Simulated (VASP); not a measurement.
VASP runs on TiIn (space group P4/mmm) share one base input (PBEsol GGA, plane waves, VASP's PBE PAW potentials (set 64)) and change the settings named in each case.

INCAR:
```
SYSTEM = TiIn
PREC = Accurate
ENCUT = 300
EDIFF = 1E-6
NELM = 100
ALGO = Normal
LREAL = .FALSE.
LASPH = .TRUE.
ISMEAR = -1
SIGMA = 0.1
GGA = PS
LMAXMIX = 4
LWAVE = .FALSE.
LCHARG = .FALSE.
ISIF = 2
```

### KPOINTS
```
Automatic mesh
0
Gamma
15 15 10
0 0 0
```

### POSCAR
```
TiIn
1
    2.9635110000     0.0000000000     0.0000000000
    0.0000000000     2.9635110000     0.0000000000
    0.0000000000     0.0000000000     4.2393040000
Ti In
1 1
Direct
  0.5000000000   0.5000000000   0.5000000000
  0.0000000000   0.0000000000   0.0000000000
```

POTCAR, in this order: Ti_sv In_d (PBE.64 set). Program: vasp_std.

```tsv
change	E(σ→0) (eV/atom)	pressure (GPa)	−TS (eV)
base run	-5.8832	-1.59	-0.0542
GGA removed, POTCAR Ti_sv In_d (LDA.64 set)	-6.1286	-5.10	-0.0551
GGA_COMPAT = .FALSE., LNONCOLLINEAR = .TRUE., LSORBIT = .TRUE., MAGMOM = 0.0 0.0 0.0 0.0 0.0 0.0, program vasp_ncl	-5.9062	-1.61	-0.0543
KPOINTS 1×1×1 Γ-centred mesh	-7.6465	-7.59	-0.1621
```
 Energies of different potentials or functionals have different zeros.  Unless said otherwise, spin-orbit coupling is left out, though it shifts the bands of the heavy elements here. At 300 eV the pressure can carry a Pulay error.

Left out are runs that ran out of time, are held back, or changed the cell or the kind of run, fixed moments of cells without a moment, rows past the twelfth, gaps on odd meshes, pressures of charged cells and columns that move by less than the noise.

The structure comes from a computed database's TiIn entry (P4/mmm); how it stands against other phases isn't given here. The cell was not relaxed at this level, its lattice was scaled by up to 2.5 %.
